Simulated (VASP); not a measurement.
VASP runs on CsCdCl₃ (space group Pm-3m) share one base input (LDA (Ceperley-Alder, Perdew-Zunger), plane waves, VASP's LDA PAW potentials (set 64)) and change the settings named in each case.

KPOINTS:
```
Automatic mesh
0
Gamma
5 5 5
0 0 0
```

File POSCAR:
```
CsCdCl3
1
    5.3202030000     0.0000000000     0.0000000000
    0.0000000000     5.3202030000     0.0000000000
    0.0000000000     0.0000000000     5.3202030000
Cs Cd Cl
1 1 3
Direct
  0.0000000000   0.0000000000   0.0000000000
  0.5000000000   0.5000000000   0.5000000000
  0.0000000000   0.5000000000   0.5000000000
  0.5000000000   0.0000000000   0.5000000000
  0.5000000000   0.5000000000   0.0000000000
```

INCAR:
```
! general
SYSTEM =CsCdCl3
PREC   =Accurate
ENCUT  =300   ! plane-wave cut-off (eV)
LREAL  =.FALSE.   ! projection in real space or not
LASPH  =.TRUE.

! electronic loop
EDIFF  =1E-6   ! SCF stop (eV)
NELM   =100   ! most electronic steps
ALGO   =Normal
LMAXMIX=4

! smearing
ISMEAR =0   ! Gaussian
SIGMA  =0.01

! ions
ISIF   =2   ! forces and stress, cell fixed

! output
LWAVE  =.FALSE.
LCHARG =.FALSE.
```

POTCAR, in this order: Cs_sv Cd Cl (LDA.64 set). Program: vasp_std.

```tsv
change	E(σ→0) (eV/atom)	pressure (GPa)
base run	-3.3267	-3.83
GGA = PS, POTCAR Cs_sv Cd Cl (PBE.64 set)	-3.0961	-2.10
GGA_COMPAT = .FALSE., LNONCOLLINEAR = .TRUE., LSORBIT = .TRUE., MAGMOM = 0.0 0.0 0.0 0.0 0.0 0.0 0.0 0.0 0.0 0.0 0.0 0.0 0.0 0.0 0.0, program vasp_ncl	-3.3622	___
KPOINTS 7×7×7 Γ-centred mesh	-3.3267	-3.82
```

Q: Complete the blanks.

A: 
- GGA_COMPAT = .FALSE., LNONCOLLINEAR = .TRUE., LSORBIT = .TRUE., MAGMOM = 0.0 0.0 0.0 0.0 0.0 0.0 0.0 0.0 0.0 0.0 0.0 0.0 0.0 0.0 0.0, program vasp_ncl, pressure (GPa): -3.84

Energies of different potentials or functionals have different zeros.  Unless said otherwise, spin-orbit coupling is left out, though it shifts the bands of the heavy elements here. At 300 eV the pressure can carry a Pulay error.

Left out are runs that ran out of time, are held back, or changed the cell or the kind of run, fixed moments of cells without a moment, rows past the twelfth, gaps on odd meshes, pressures of charged cells and columns that move by less than the noise.

The structure comes from a computed database's CsCdCl3 entry (Pm-3m); how it stands against other phases isn't given here. The cell was not relaxed at this level, its lattice was scaled by up to 2.5 %.
